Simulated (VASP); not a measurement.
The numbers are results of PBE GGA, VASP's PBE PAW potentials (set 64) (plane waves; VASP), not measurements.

VASP input:

INCAR:
```
# general
SYSTEM   = Sn
PREC     = Accurate
ENCUT    = 400
LREAL    = F
LASPH    = T
KSPACING = 0.3
KGAMMA   = T

# electronic loop
EDIFF    = 1E-6
NELM     = 100
ALGO     = Normal
LMAXMIX  = 4

# smearing
ISMEAR   = 1
SIGMA    = 0.1

# functional
GGA      = PE

# ions
ISIF     = 2

# output
LWAVE    = F
LCHARG   = F
```

**POSCAR**
```
Sn
1
   -2.8635000000     2.8411840000     1.5992990000
    2.8635000000    -2.8411840000     1.5992990000
    2.8635000000     2.8411840000    -1.5992990000
Sn
2
Direct
  0.2500000000   0.7500000000   0.5000000000
 -0.0000000000   0.0056100000   0.0056100000
```

POTCAR, in this order: Sn_d (PBE.64 set). Program: vasp_std.

Gaps are read on the run's mesh, which can miss a band edge. Unless said otherwise, spin-orbit coupling is left out, though it shifts the bands of the heavy elements here.

**Question.** What does the run give for the energy per atom (σ→0), pressure, largest force, band gap (on the k-mesh)?

**Answer.** 
```yaml
energy per atom (σ→0): -3764 meV/atom
band gap (on the k-mesh): none (metal, semimetal or under 0.01 eV)
pressure: 5.18 GPa
largest_force: 0.193 eV/Å
```

OSZICAR:
```
...
DAV:   5    -0.755532732057E+01   -0.16391E-01   -0.16389E-01  9166   0.412E+00    0.260E+00
DAV:   6    -0.753531195009E+01    0.20015E-01   -0.34601E-02  9020   0.301E+00    0.146E+00
DAV:   7    -0.752906341223E+01    0.62485E-02   -0.23239E-02  8914   0.240E+00    0.169E-01
DAV:   8    -0.752894061367E+01    0.12280E-03   -0.23607E-03  8046   0.721E-01    0.326E-02
DAV:   9    -0.752895000414E+01   -0.93905E-05   -0.68290E-05  8438   0.897E-02    0.141E-02
DAV:  10    -0.752894774163E+01    0.22625E-05   -0.77115E-06  8294   0.379E-02    0.269E-03
DAV:  11    -0.752894774986E+01   -0.82268E-08   -0.39582E-07  3718   0.956E-03
   1 F= -.75289477E+01 E0= -.75286727E+01  d E =-.825019E-03
```

The crystal is Sn in a distorted beta structure: the cell is strained from tetragonal to orthorhombic, and one atom is shifted slightly off its ideal site. In the ideal structure the forces would vanish by symmetry. The cell was not relaxed at this level. The run is one of a series of settings (KGAMMA = .TRUE., KSPACING = 0.3, KPOINTS file removed against the base run), some of them coarse on purpose.
